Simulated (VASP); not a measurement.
Energy against volume of ZrN (rock salt). Method: PW91 GGA, VASP's PBE PAW potentials (set 64) (plane waves; VASP). Numerical set-up: 520 eV cut-off, 14×14×14 Γ-centred mesh, first-order Methfessel-Paxton smearing of 0.10 eV, potentials Zr_sv N.

```tsv
V (Å³/atom)	E (eV/atom)
11.787	-10.20510
12.151	-10.21463
12.516	-10.20702
12.881	-10.18482
```

Q: Fit these four points and predict the energy of the run at 11.422 Å³/atom.

A: A cubic in V^(−2/3), the third-order Birch-Murnaghan form, passes through the four points with V0 = 12.16 Å³/atom and B0 = 250 GPa, and gives -10.1753 eV/atom there. The run gave -10.1755 eV/atom, -0.1 meV/atom from the fit; all five points give B0 = 249 GPa.

The compound is ZrN in the rock salt structure. It was relaxed first.
